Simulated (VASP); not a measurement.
# ZrSiIr in VASP: a series of runs

The runs below take ZrSiIr through relaxation of cell and atoms, single point, with PBE.

Everything below comes from runs of VASP 6.6.1. Logs are shortened: lines on timing, memory, paths and dates and some standing lists are left out, and cuts for length are marked.

## Step 1: The cell of the first run

Symmetry: P-6m2, No. 187, hexagonal system. The conventional cell has a = 4.289 Å, b = 4.289 Å, c = 3.083 Å, α = 90.00°, β = 90.00°, γ = 120.00°. Within 3.8 Å of Zr (site symmetry -6m2) lie 6 Si at 2.92 Å and 6 Ir at 2.92 Å and 2 Zr at 3.08 Å. Within 3.3 Å of Si (site symmetry -6m2) lie 3 Ir at 2.48 Å and 6 Zr at 2.92 Å and 2 Si at 3.08 Å. Within 3.3 Å of Ir (site symmetry -6m2) lie 3 Si at 2.48 Å and 6 Zr at 2.92 Å and 2 Ir at 3.08 Å.

The cell was generated, and may not be a known phase.

## Step 2: Relaxation of cell and atoms, PBE

Contents of INCAR:

```
SYSTEM = ZrSiIr
  ALGO = Normal
  EDIFF = 1E-7
  EDIFFG = -0.01
  ENCUT = 500
  GGA = PE
  GGA_COMPAT = .FALSE.
  IBRION = 2
  ISIF = 3
  ISMEAR = 0
  LASPH = .TRUE.
  LCHARG = .FALSE.
  LREAL = .FALSE.
  LWAVE = .FALSE.
  NELM = 120
  NELMIN = 4
  NSW = 100
  PREC = Accurate
  SIGMA = 0.1
```

Contents of KPOINTS:

```
k-points
0
G
  12 12 16
  0 0 0
```

Contents of POSCAR:

```
ZrSiIr
1.0
    4.2887123662      0.0000000000      0.0000000000
   -2.1443561831      3.7141338587      0.0000000000
    0.0000000000      0.0000000000      3.0826728781
Zr Si Ir
1 1 1
Direct
    0.6666666667      0.3333333333      0.0000000000
    0.3333333333      0.6666666667      0.5000000000
    0.0000000000      0.0000000000      0.5000000000
```

Potentials or basis: VASP PAW PBE potentials, release 64 (Zr_sv, Si, Ir).

Launch:

```console
> cat potpaw_PBE.64/Zr_sv/POTCAR potpaw_PBE.64/Si/POTCAR potpaw_PBE.64/Ir/POTCAR > POTCAR
> mpirun -np 1 vasp_std > vasp.out
```

OUTCAR:

```text
SYSTEM = ZrSiIr
   EDIFF = 1E-7
   EDIFFG = -0.01
   ENCUT = 500
   GGA = PE
   IBRION = 2
   ISIF = 3
   ISMEAR = 0
   LASPH = .TRUE.
   LREAL = .FALSE.
   NELM = 120
   NELMIN = 4
   NSW = 100
   PREC = Accurate

 ion  position               nearest neighbor table
   1  0.667  0.333  0.000-   2 2.92   2 2.92   3 2.92   3 2.92   2 2.92   2 2.92   3 2.92   3 2.92
                             3 2.92   3 2.92   2 2.92   2 2.92
   2  0.333  0.667  0.500-   3 2.48   3 2.48   3 2.48   1 2.92   1 2.92   1 2.92   1 2.92   1 2.92
                             1 2.92
   3  0.000  0.000  0.500-   2 2.48   2 2.48   2 2.48   1 2.92   1 2.92   1 2.92   1 2.92   1 2.92
                             1 2.92

  LATTYP: Found a hexagonal cell.
 ALAT       =     4.2887123662
 C/A-ratio  =     0.7187875089

  Lattice vectors:

 A1 = (   4.2887123662,   0.0000000000,   0.0000000000)
 A2 = (  -2.1443561831,   3.7141338587,   0.0000000000)
 A3 = (   0.0000000000,   0.0000000000,   3.0826728781)

Analysis of symmetry for initial positions (statically):
=====================================================================
 Subroutine PRICEL returns:
 Original cell was already a primitive cell.

 Routine SETGRP: Setting up the symmetry group for a
 hexagonal supercell.

 Subroutine GETGRP returns: Found 12 space group operations
 (whereof 12 operations were pure point group operations)
 out of a pool of 24 trial point group operations.

The static configuration has the point symmetry D_3h.

Analysis of symmetry for dynamics (positions and initial velocities):
=====================================================================
 Subroutine PRICEL returns:
 Original cell was already a primitive cell.

 Routine SETGRP: Setting up the symmetry group for a
 hexagonal supercell.

 Subroutine GETGRP returns: Found 12 space group operations
 (whereof 12 operations were pure point group operations)
 out of a pool of 24 trial point group operations.

The dynamic configuration has the point symmetry D_3h.

 Subroutine INISYM returns: Found 12 space group operations
 (whereof 12 operations are pure point group operations),
 and found     1 'primitive' translations

----------------------------------------------------------------------------------------

                                     Primitive cell

  volume of cell :      49.1034

[... 101 lines left out ...]
   NELECT =      25.0000    total number of electrons
   NUPDOWN=      -1.0000    fix difference up-down
   EMIN   =  10.00;   EMAX   =-10.00  energy-range for DOS
   EFERMI =   0.00;   METHOD = LEGACY
   ISMEAR =     0;   SIGMA  =   0.10  broadening in eV -4-tet -1-fermi 0-gaus
   EFERMI_NEDOS =   21; number of points for ismear=-14 and -15
   IALGO  =     38    algorithm
   IMIX   =      4    mixing-type and parameters
     AMIX     =   0.40;   BMIX     =  1.00
     AMIX_MAG =   1.60;   BMIX_MAG =  1.00
  volume/ion in A,a.u.               =      16.37       110.46
  Fermi-wavevector in a.u.,A,eV,Ry     =   1.307227  2.470300 23.250197  1.708841
  Thomas-Fermi vector in A             =   2.437975
   LORBIT       =      0    0 simple, 1 ext, 2 COOP (PROOUT), +10 PAW based schemes
   GGA     = PE    functional components
   LHFCALC =     F    Hartree Fock is set to
   AEXX    =    0.0000 exact exchange contribution
   IVDW    =     0    specifies the selected vdW correction
   LEPSILON=     F    determine dielectric tensor
   LRPA    =     F    only Hartree local field effects (RPA)
 conjugate gradient relaxation of ions
 non-spin polarized calculation
 Gauss-broadening in eV      SIGMA  =   0.10
  energy-cutoff  :      500.00
  volume of cell :       49.10
 maximum number of plane-waves:      1277
 NGX is ok and might be reduce to    32
   NGX = 15   NGY = 15   NGZ = 11

--------------------------------------- Ionic step        1  -------------------------------------------

 number of electron      25.0000000 magnetization

 Free energy of the ion-electron system (eV)
  ---------------------------------------------------
  ext. energy  EPLUGINS =         0.00000000
  ---------------------------------------------------
  free energy    TOTEN  =       -25.66177327 eV

  energy without entropy =      -25.64676671  energy(sigma->0) =      -25.65426999

------------------------ aborting loop because EDIFF is reached ----------------------------------------

  FORCE on cell =-STRESS in cart. coord.  units (eV):
  Direction    XX          YY          ZZ          XY          YZ          ZX
  --------------------------------------------------------------------------------------
  -------------------------------------------------------------------------------------
  Total        0.0070695      0.0070695      0.2077563      0.0000000      0.0000000      0.0000000
  in kB        0.2306680      0.2306680      6.7788019      0.0000000      0.0000000      0.0000000
  external PRESSURE =       2.4133793 kB  Pullay stress =       0.0000000 kB
[... 135 lines left out ...]
--------------------------------------- Ionic step        5  -------------------------------------------

 number of electron      25.0000000 magnetization

 Free energy of the ion-electron system (eV)
  ---------------------------------------------------
  ext. energy  EPLUGINS =         0.00000000
  ---------------------------------------------------
  free energy    TOTEN  =       -25.66218927 eV

  energy without entropy =      -25.64695974  energy(sigma->0) =      -25.65457451

 E-fermi :   9.9544     XC(G=0): -12.1724

 val. band max:        9.9542360113   @ k =   0.3333   0.2500   0.2500
 cond. band min:       9.9544989028   @ k =   0.3333   0.1667   0.2500
 fundamental gap:      0.0002628915
 Fermi energy:         9.9544305533

 k-point     1 :       0.0000    0.0000    0.0000
  band No.  band energies     occupation
      1     -38.8605      2.00000
      2     -16.9336      2.00000
      3     -16.9336      2.00000
      4     -16.5596      2.00000
      5      -0.8292      2.00000
      6       5.0631      2.00000
[... 433 lines left out ...]
      3     -16.9358      2.00000
      4     -16.5892      2.00000
      5       0.3743      2.00000
      6       3.7984      2.00000
[... 8 lines left out ...]
     15      12.2590      0.00000
     16      12.5912      0.00000

 [... further k-points ...]

------------------------ aborting loop because EDIFF is reached ----------------------------------------

  FORCE on cell =-STRESS in cart. coord.  units (eV):
  Direction    XX          YY          ZZ          XY          YZ          ZX
  --------------------------------------------------------------------------------------
  -------------------------------------------------------------------------------------
  Total        0.0045810      0.0045810      0.0026957      0.0000000     -0.0000000      0.0000000
  in kB        0.1491194      0.1491194      0.0877518      0.0000000     -0.0000000      0.0000000
  external PRESSURE =       0.1286635 kB  Pullay stress =       0.0000000 kB
[... 18 lines left out ...]
  FREE ENERGIE OF THE ION-ELECTRON SYSTEM (eV)
  ---------------------------------------------------
  free  energy   TOTEN  =       -25.6621892713 eV

  energy  without entropy=      -25.6469597395  energy(sigma->0) =      -25.65457451

 reached required accuracy - stopping structural energy minimisation
```

CONTCAR:

```text
ZrSiIr
   1.00000000000000
     4.2849864244130744   -0.0000000000000000    0.0000000000000000
    -2.1424932122065372    3.7109070984593790   -0.0000000000000000
    -0.0000000000000000    0.0000000000000000    3.0952986809834311
  Zr              Si              Ir
     1     1     1
Direct
     0.6666666667000030    0.3333333332999970    1.0000000000000000
     0.3333333332999970    0.6666666667000030    0.5000000000000000
     0.0000000000000000    0.0000000000000000    0.5000000000000000

  0.00000000E+00  0.00000000E+00  0.00000000E+00
  0.00000000E+00  0.00000000E+00  0.00000000E+00
  0.00000000E+00  0.00000000E+00  0.00000000E+00
```

It took 3.7 min on 1 thread of Intel Xeon 8481C, shared host; peak memory 0.3 GiB.

Results:

| Quantity | Value |
| --- | --- |
| Free energy | -25.6622 eV |
| Relaxed volume | 16.41 Å³/atom |
| Relaxed cell | a = 4.285 Å, b = 4.285 Å, c = 3.095 Å, α = 90.00°, β = 90.00°, γ = 120.00° |
| Space group after relaxing (to 0.1 Å) | P-6m2 (No. 187) |
| Energy gained by relaxing | 0.1 meV/atom |
| Ionic steps | 5 |
| Pressure after relaxing | 0.0 GPa |
| Band gap on the k mesh | zero (an odd number of electrons rules out a gap without spin polarisation) |

Step by step:
```tsv
step	energy change (eV)	largest force (eV/Å)	pressure (GPa)	volume (Å³)
1	0.0000	0.0000	0.24	49.10
2	-0.0003	0.0000	-0.31	49.28
3	-0.0003	0.0000	-0.24	49.26
4	-0.0003	0.0000	0.21	49.19
5	-0.0004	0.0000	0.01	49.22
```

Final structure:
```
CELL_PARAMETERS angstrom
4.28499 0.00000 0.00000
-2.14249 3.71091 0.00000
0.00000 0.00000 3.09530
ATOMIC_POSITIONS crystal
Zr 0.66667 0.33333 0.00000
Si 0.33333 0.66667 0.50000
Ir 0.00000 0.00000 0.50000
```

Caveat: spin-orbit coupling is left out, which moves the levels of the heavy elements.

## Step 3: Single point, PBE

Contents of INCAR:

```
ALGO = Normal
EDIFF = 1E-6
ENCUT = 500
GGA = PE
GGA_COMPAT = False
ISIF = 2
ISMEAR = 0
LASPH = True
LCHARG = True
LELF = True
LREAL = False
LVHAR = True
LWAVE = False
NBANDS = 20
NELM = 120
PREC = Accurate
SIGMA = 0.1
```

Contents of KPOINTS:

```
k-points
0
Gamma
  12 12 16
```

Contents of POSCAR:

```
ZrSiIr
1.0
    4.2851481033      0.0000000000      0.0000000000
   -2.1425740517      3.7110471165      0.0000000000
    0.0000000000      0.0000000000      3.0935519763
Zr Si Ir
1 1 1
Direct
    0.6666666667      0.3333333333      0.0000000000
    0.3333333333      0.6666666667      0.5000000000
    0.0000000000      0.0000000000      0.5000000000
```

Potentials or basis: VASP PAW PBE potentials, release 64 (Zr_sv, Si, Ir).

Launch:

```console
> cat potpaw_PBE.64/Zr_sv/POTCAR potpaw_PBE.64/Si/POTCAR potpaw_PBE.64/Ir/POTCAR > POTCAR
> mpirun -np 1 vasp_std > vasp.out
```

Run time: 2 min. Hardware: 1 thread of Intel Xeon (Emerald Rapids), shared host; peak memory 0.31 GiB.

The run converged. Its results:

```yaml
Free_energy: -25.6622 eV
Pressure: 0.1 GPa
Band_gap_on_the_k_mesh: zero (an odd number of electrons rules out a gap without spin polarisation)
```

Levels at points of the mesh, in eV from the Fermi level:
| k point | band 10 | band 11 | band 12 | band 13 | band 14 | band 15 | band 16 | band 17 |
| --- | --- | --- | --- | --- | --- | --- | --- | --- |
| (0.00, 0.00, 0.00) | -1.79 | -1.26 | -0.84 | -0.84 | 2.82 | 3.26 | 3.26 | 3.69 |
| (0.50, 0.00, 0.00) | -2.08 | -2.07 | -0.85 | -0.02 | 1.66 | 1.97 | 2.08 | 3.88 |
| (0.00, 0.00, 0.50) | -4.02 | 0.54 | 1.12 | 1.12 | 2.74 | 2.74 | 3.90 | 3.91 |
| (0.50, 0.00, 0.50) | -2.84 | -2.41 | -1.40 | -0.54 | 0.79 | 2.05 | 3.64 | 4.12 |

Caveat: spin-orbit coupling is left out, which moves the levels of the heavy elements.

## Step 4: Single point, PBE

This run uses another cell than the first one, of 16.33 Å³/atom.

Contents of INCAR:

```
SYSTEM = ZrSiIr
PREC     = Accurate       ! precision mode
ENCUT    = 500            ! plane-wave cutoff, eV
EDIFF    = 1E-6           ! SCF threshold, eV
ISMEAR   = 0              ! smearing method
SIGMA    = 0.1            ! smearing width, eV
LREAL    = .False.        ! projectors in reciprocal space
LASPH    = .True.         ! aspherical terms in the spheres
NELM     = 120            ! most SCF steps
ALGO     = Normal         ! electronic algorithm
ISIF     = 2              ! what is computed and relaxed
LWAVE    = .False.        ! write WAVECAR
LCHARG   = .False.        ! write CHGCAR
GGA      = PE             ! functional
NBANDS   = 20             ! bands
GGA_COMPAT= .False.
```

Contents of KPOINTS:

```
regular mesh
0
Gamma
  4 6 6
  0 0 0
```

Contents of POSCAR:

```
ZrSiIr
1.0
    3.0593333280      0.0000000000      0.0000000000
    0.0000000000      2.1513401290      3.7220561321
    0.0000000000     -2.1513401290      3.7220561321
Zr Si Ir
1 1 1
Direct
    0.0000000000      0.7416101162      0.7416101162
    0.5000000000      0.4084033527      0.4084033527
    0.5000000000      1.0749851811      1.0749851811
```

Launch:

```console
> cat potpaw_PBE.64/Zr_sv/POTCAR potpaw_PBE.64/Si/POTCAR potpaw_PBE.64/Ir/POTCAR > POTCAR
> mpirun -np 1 vasp_std > vasp.out
```

It used 32 s of CPU time on 1 thread of Intel(R) Xeon(R) Processor (Emerald Rapids) (shared host).

The run converged. Its results:

```
Free energy            : -25.5243 eV
Pressure               : 0.1 GPa
Band gap on the k mesh : zero (an odd number of electrons rules out a gap without spin polarisation)
```

Stress tensor (GPa, compression positive):
```
0.07 0.00 0.00
0.00 0.01 0.00
0.00 0.00 0.15
```

Levels at points of the mesh, in eV from the Fermi level:
```tsv
k point	band 9	band 10	band 11	band 12	band 13	band 14	band 15	band 16	band 17	band 18
(0.00, 0.00, 0.00)	-1.79	-1.79	-1.33	-0.89	-0.89	2.66	3.40	3.40	3.93	5.42
(0.50, 0.00, 0.00)	-4.10	-4.10	0.54	1.10	1.11	2.74	2.75	3.84	3.84	3.84
(0.00, 0.50, 0.00)	-3.33	-2.06	-2.04	-0.90	-0.08	1.64	1.94	2.23	3.98	6.41
(0.50, 0.50, 0.00)	-3.05	-2.84	-2.40	-1.48	-0.55	0.84	2.07	3.65	4.08	6.55
(0.00, 0.50, 0.50)	-3.33	-2.06	-2.04	-0.91	-0.08	1.64	1.93	2.23	3.98	6.41
(0.50, 0.50, 0.50)	-3.04	-2.85	-2.39	-1.48	-0.55	0.84	2.08	3.66	4.09	6.53
```

Caveat: the k points lie up to 0.51 Å⁻¹ apart, too coarse for converged energies and pressures of a metal; spin-orbit coupling is left out, which moves the levels of the heavy elements.

## Step 5: The runs side by side

```tsv
task	cell	k mesh	gap on the mesh (eV)	pressure (GPa)
relaxation of cell and atoms	relaxed from a = 4.289, b = 4.289, c = 3.083 Å, angles 90.0, 90.0, 120.0°, 3 atoms, atomic positions A	12 × 12 × 16	none	0.0
single point	a = 4.285, b = 4.285, c = 3.094 Å, angles 90.0, 90.0, 120.0°, 3 atoms, atomic positions A	12 × 12 × 16	none	0.1
single point	a = 3.059, b = 4.299, c = 4.299 Å, angles 60.1, 90.0, 90.0°, 3 atoms, atomic positions B	4 × 6 × 6	none	0.1
```

Alike in all rows: level PBE; potentials or basis VASP PAW PBE potentials, release 64 (Zr_sv, Si, Ir); no spin polarisation; cutoff (eV) 500; smearing gaussian 0.1 eV.

Caveats: some runs use coarse meshes; spin-orbit coupling is left out, which moves the levels of the heavy elements.

Total energies depend on the potentials used, so only differences within one code and one set of settings carry meaning.

The gap in the log of VASP goes by the Fermi energy; the results here count the filled bands.